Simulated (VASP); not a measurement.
Wanted: the native input for a VASP 6.6.1 run.

| Quantity | Value |
| --- | --- |
| Task | single point |
| Functional | PBEsol |
| Potentials or basis | VASP PAW PBE potentials, release 64 (Na_pv, Be, H) |
| Cutoff | 520 eV |
| k mesh | 4 × 4 × 1 |
| Occupations | gaussian, width 0.1 eV |
| Spin | no spin polarisation |
| Dipole correction | no |
| Further INCAR settings | ALGO = Normal; EDIFF = 1e-06; NBANDS = 23 |

The structure of NaBeH3 lies in POSCAR:

```
NaBeH3
1.0
    3.2726920000      0.0000000000      0.0000000000
    0.0022710000      3.2642090000      0.0000000000
    0.0000000000      0.0000000000     18.3239250000
Na Be H
2 2 6
Direct
    0.4744408858      0.5227251074      0.1342888601
    0.5035356295      0.5204639164      0.3094607187
    0.9821788347      0.9666161082      0.0513107317
    0.0173564029      0.9911225047      0.2232766179
    0.5326223619      0.9744857024      0.0462867535
    0.4781963817      0.0429445541      0.2142002328
    0.0840040416      0.4833311838      0.0505561445
    0.0234537639      0.5442776489      0.2266955906
    0.9502586608      0.9630483220      0.1449792553
   -0.0346476492      0.0317412274      0.3236279345
```

The cell was built by a generator and needn't be a form met in nature.

One way to write it, as run:

INCAR

```
SYSTEM = NaBeH3
PREC = Accurate
ENCUT = 520
EDIFF = 1E-6
ISMEAR = 0
SIGMA = 0.1
LREAL = .FALSE.
LASPH = .TRUE.
NELM = 60
ALGO = Normal
ISIF = 2
LWAVE = .FALSE.
LCHARG = .FALSE.
GGA = PS
NBANDS = 23
```

KPOINTS

```
Automatic mesh
0
G
  4 4 1
  0 0 0
```

Potentials or basis: VASP PAW PBE potentials, release 64 (Na_pv, Be, H).

Run with:

```sh
$ cat potpaw_PBE.64/Na_pv/POTCAR potpaw_PBE.64/Be/POTCAR potpaw_PBE.64/H/POTCAR > POTCAR
$ mpirun -np 1 vasp_std > vasp.out
```

Results of the run:

| Item | Value |
| --- | --- |
| Largest force | 1.743 eV/Å |
| Band gap on the k mesh | 1.22 eV, indirect (least direct gap 1.78 eV) |

Caveat: the k mesh is coarse (spacing up to 0.48 Å⁻¹), so the values aren't converged; the PAW data sets were made with another functional, which shifts forces and pressure a little.

Run time: 26 s on 1 thread of Intel(R) Xeon(R) 6975P-C (Granite Rapids), on a shared host, peak memory 0.28 GiB.
